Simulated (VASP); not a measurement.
Method: PBEsol GGA, VASP's PBE PAW potentials (set 64) (plane waves; VASP).

VASP ran on this input.

POSCAR:
```
Ir
1
   -2.4008562110     2.4008562110     1.3627682358
    2.4008562110    -2.4008562110     1.3627682358
    2.4008562110     2.4008562110    -1.3627682358
Ir
2
Direct
  0.7500000000   0.2500000000   0.5000000000
  0.0000000000   0.0000000000   0.0000000000
```

KPOINTS:
```
k-points along high-symmetry lines
11
Line-mode
Reciprocal
  0.000000   0.000000   0.000000 ! GAMMA
  0.000000   0.000000   0.500000 ! X

  0.000000   0.000000   0.500000 ! X
 -0.500000   0.500000   0.500000 ! M

 -0.500000   0.500000   0.500000 ! M
  0.000000   0.000000   0.000000 ! GAMMA

  0.000000   0.000000   0.000000 ! GAMMA
  0.324423   0.324423  -0.324423 ! Z

 -0.324423   0.675577   0.324423 ! Z_0
 -0.500000   0.500000   0.500000 ! M

  0.000000   0.000000   0.500000 ! X
  0.250000   0.250000   0.250000 ! P

  0.250000   0.250000   0.250000 ! P
  0.000000   0.500000   0.000000 ! N

  0.000000   0.500000   0.000000 ! N
  0.000000   0.000000   0.000000 ! GAMMA
```

INCAR:
```
SYSTEM = Ir
PREC = Accurate
ENCUT = 400
EDIFF = 1E-7
NELM = 100
ALGO = Normal
LREAL = .FALSE.
LASPH = .TRUE.
ISMEAR = 0
SIGMA = 0.05
GGA = PS
LMAXMIX = 6
LWAVE = .FALSE.
LCHARG = .FALSE.
LORBIT = 11
ICHARG = 11
```

POTCAR, in this order: Ir (PBE.64 set). Program: vasp_std. Read from the step before: CHGCAR.

The run wrote:

File OUTCAR:
```
 ion  position               nearest neighbor table
   1  0.750  0.250  0.500-   2 2.50   2 2.50   2 2.50   2 2.50   2 3.15   2 3.15   2 3.15   2 3.15
  LATTYP: Found a body centered tetragonal cell.
 ALAT       =     4.8017124220
 C/A-ratio  =     0.5676175981
 Subroutine PRICEL returns:
 Original cell was already a primitive cell.
 Subroutine GETGRP returns: Found 16 space group operations
The static configuration has the point symmetry D_2d.
 The point group associated with its full space group is D_4h.
The dynamic configuration has the point symmetry D_2d.
 Subroutine INISYM returns: Found 16 space group operations
   k-points           NKPTS =     88   k-points in BZ     NKDIM =     88   number of bands    NBANDS=     13
   number of dos      NEDOS =    301   number of ions     NIONS =      2
   total plane-waves  NPLWV =  13824
   dimension x,y,z NGX =    24 NGY =   24 NGZ =   24
   dimension x,y,z NGXF=    48 NGYF=   48 NGZF=   48
   ions per type =               2
   PREC   = accura    normal or accurate (medium, high low for compatibility)
   ISTART =      0    job   : 0-new  1-cont  2-samecut
   ICHARG =     11    charge: 1-file 2-atom 10-const
   ISPIN  =      1    spin polarized calculation?
   LNONCOLLINEAR =      F non collinear calculations
   LSORBIT =      F    spin-orbit coupling
   INIWAV =      1    electr: 0-lowe 1-rand  2-diag
   ENCUT  =  400.0 eV  29.40 Ry    5.42 a.u.   5.97  5.97  5.97*2*pi/ulx,y,z
   NELM   =    100;   NELMIN=  2; NELMDL= -5     # of ELM steps
   EDIFF  = 0.1E-06   stopping-criterion for ELM
   LREAL  =      F    real-space projection
   NLSPLINE    = F    spline interpolate recip. space projectors
   LMAXMIX     =    6 max onsite mixed and CHGCAR
   VOSKOWN=      0    Vosko Wilk Nusair interpolation
   EDIFFG = 0.1E-05   stopping-criterion for IOM
   NSW    =      0    number of steps for IOM
   NBLOCK =      1;   KBLOCK =      1    inner block; outer block
   IBRION =     -1    ionic relax: 0-MD 1-quasi-New 2-CG
   NFREE  =      0    steps in history (QN), initial steepest desc. (CG)
   ISIF   =      2    stress and relaxation
   ISYM   =      2    0-nonsym 1-usesym 2-fastsym
   TEIN   =    0.0    initial temperature
   TEBEG  =    0.0;   TEEND  =   0.0 temperature during run
   SMASS  =  -3.00    Nose mass-parameter (am)
   PSTRESS=    0.0 pullay stress
   NELECT =      18.0000    total number of electrons
   EFERMI =   0.00;   METHOD = LEGACY
   ISMEAR =     0;   SIGMA  =   0.05  broadening in eV -4-tet -1-fermi 0-gaus
   IALGO  =     38    algorithm
   LDIAG  =      T    sub-space diagonalisation (order eigenvalues)
   IMIX   =      4    mixing-type and parameters
     AMIX     =   0.40;   BMIX     =  1.00
     AMIX_MAG =   1.60;   BMIX_MAG =  1.00
     AMIN     =   0.10
   GGA     = PS    functional components
   VOSKOWN =     0    Vosko Wilk Nusair interpolation
   LHFCALC =     F    Hartree Fock is set to
   LHFONE  =     F    Hartree Fock one center treatment
   AEXX    =    0.0000 exact exchange contribution
   IVDW    =     0    specifies the selected vdW correction
   LEPSILON=     F    determine dielectric tensor
   LRPA    =     F    only Hartree local field effects (RPA)
  energy-cutoff  :      400.00
  volume of cell :       31.42
      direct lattice vectors                 reciprocal lattice vectors
    -2.400856211  2.400856211  1.362768236     0.000000000  0.208259036  0.366900245
     2.400856211 -2.400856211  1.362768236     0.208259036  0.000000000  0.366900245
     2.400856211  2.400856211 -1.362768236     0.208259036  0.208259036  0.000000000
 k-point     1 :   0.0000 0.0000 0.0000  plane waves:     557
 k-point     2 :   0.0000 0.0000 0.0500  plane waves:     557
 k-point     3 :   0.0000 0.0000 0.1000  plane waves:     567
 k-point     4 :   0.0000 0.0000 0.1500  plane waves:     571
 k-point     5 :   0.0000 0.0000 0.2000  plane waves:     571
 k-point     6 :   0.0000 0.0000 0.2500  plane waves:     571
 k-point     7 :   0.0000 0.0000 0.3000  plane waves:     571
 k-point     8 :   0.0000 0.0000 0.3500  plane waves:     573
 k-point     9 :   0.0000 0.0000 0.4000  plane waves:     575
...
```

File OSZICAR:
```
       N       E                     dE             d eps       ncg     rms          rms(c)
DAV:   1     0.132029208926E+03    0.13203E+03   -0.71894E+03  2312   0.108E+03
DAV:   2    -0.129589368435E+02   -0.14499E+03   -0.13336E+03  2373   0.337E+02
DAV:   3    -0.183559463802E+02   -0.53970E+01   -0.50430E+01  2784   0.706E+01
DAV:   4    -0.184646477103E+02   -0.10870E+00   -0.10812E+00  2419   0.972E+00
DAV:   5    -0.184674173332E+02   -0.27696E-02   -0.27688E-02  2850   0.138E+00
DAV:   6    -0.184674840269E+02   -0.66694E-04   -0.66693E-04  2630   0.219E-01
DAV:   7    -0.184674862130E+02   -0.21861E-05   -0.21861E-05  2829   0.382E-02
DAV:   8    -0.184674862990E+02   -0.85946E-07   -0.86797E-07  2353   0.692E-03
   1 F= -.18467486E+02 E0= -.18465895E+02  d E =-.318169E-02
```

**OUTCAR**
```
 val. band max:        8.3677445338   @ k =   0.1250   0.3750   0.1250

 cond. band min:       8.3763477603   @ k =  -0.3244   0.6756   0.3244



 k-point     1 :       0.0000    0.0000    0.0000
  band No.  band energies     occupation
      1      -1.4745      2.00000
      2       1.4938      2.00000
      3       2.4765      2.00000
      4       3.3884      2.00000
      5       4.1751      2.00000
      6       7.2630      2.00000
      7       7.2630      2.00000
      8       7.3526      2.00000
      9       7.3526      2.00000
     10      10.0417      0.00000
     11      11.3191      0.00000
     12      14.0330      0.00000
     13      14.0330      0.00000

 k-point     2 :       0.0000    0.0000    0.0500
  band No.  band energies     occupation
      1      -1.4281      2.00000
      2       1.5274      2.00000
      3       2.4981      2.00000
      4       3.3706      2.00000
      5       4.1495      2.00000
      6       7.2580      2.00000
      7       7.2834      2.00000
      8       7.3754      2.00000
      9       7.3835      2.00000
     10       9.9969      0.00000
     11      11.0875      0.00000
     12      13.8202      0.00000
     13      14.3149      0.00000

 k-point     3 :       0.0000    0.0000    0.1000
  band No.  band energies     occupation
      1      -1.2896      2.00000
      2       1.6264      2.00000
      3       2.5632      2.00000
      4       3.3210      2.00000
      5       4.0785      2.00000
      6       7.2370      2.00000
      7       7.3386      2.00000
      8       7.4421      2.00000
      9       7.4678      2.00000
     10       9.8656      0.00000
     11      10.5771      0.00000
     12      13.2489      0.00000
     13      14.9801      0.00000

 k-point     4 :       0.0000    0.0000    0.1500
  band No.  band energies     occupation
      1      -1.0620      2.00000
      2       1.7847      2.00000
      3       2.6721      2.00000
      4       3.2504      2.00000
...
```

This crystal is a metal: the "val. band max" and "cond. band min" lines only sort the sampled states by occupation, and the small space between them is no band gap.

The density is held fixed in this step, so its total energy and stress have no physical meaning. Unless said otherwise, spin-orbit coupling is left out, though it shifts the bands of the heavy elements here.

The structure was generated: Ir was put into the beta-Sn type (I4_1/amd), which need not be its known phase. It was relaxed first, which changed the volume by +6 %.
